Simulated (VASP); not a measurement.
Runs of VASP 6.6.1 on BeC2. It takes space group I4/mmm (No. 139, tetragonal). The conventional cell has a = 3.611 Å, b = 3.611 Å, c = 4.668 Å, α = 90.00°, β = 90.00°, γ = 90.00°. Be (site symmetry 4/mmm) is surrounded by 2 C at 1.71 Å. C (site symmetry 4mm) has 1 C at 1.25 Å as nearest neighbours. The cell comes from a database or a generator and needn't be the stable form of this composition.

```csv
task,cell,k mesh,cutoff (eV),smearing,target pressure,gap on the mesh (eV),pressure (GPa),largest force (eV/Å)
relaxation of cell and atoms,relaxed to 41 GPa,10 × 10 × 10,600,gaussian 0.01 eV,41 GPa,none,41.0,-
single point,"I4/mmm, 8.33 Å³/atom",8 × 8 × 8,520,gaussian 0.1 eV,-,1.11,82.6,43.73
relaxation of cell and atoms,relaxed,10 × 10 × 10,600,gaussian 0.02 eV,-,2.09,0.0,-
single point,"I4/mmm, 10.14 Å³/atom",10 × 10 × 10,520,gaussian 0.02 eV,-,2.14,0.3,(a)
single point,"I4/mmm, 6.85 Å³/atom",10 × 10 × 10,520,gaussian 0.01 eV,-,none,38.5,0.93
```

Alike in all rows: level PBEsol; potentials or basis VASP PAW PBE potentials, release 64 (Be, C); no spin polarisation.

Problem. Estimate the missing entries.

Solution. (a) 0.13.

Caveats: the standard files for N, O and F lose accuracy on very short bonds; the PAW data sets were made with another functional, which shifts forces and pressure a little; the pressure on the cell as given is tens of GPa (some runs); the cell is relaxed towards a set pressure, so the enthalpy falls and the energy may rise (some runs); the volume moved by over 15 % at a fixed basis, so the end points are rough (some runs).

A k mesh can miss the band edges.

A gap of «none» marks a metal or a gap under the smearing width.

Wall time of the runs with 3 atoms in the input: PBEsol single point (3 runs), 7.7 to 18 s each; PBEsol cell relaxation (2 runs), 35 s to 3.1 min each. They ran on one MPI rank of Intel Xeon 6975P-C (Granite Rapids). Launch command: `mpirun -np 1 vasp_std > vasp.out`. Each time covers all that its run computed. The hosts were shared, so the times are rough.
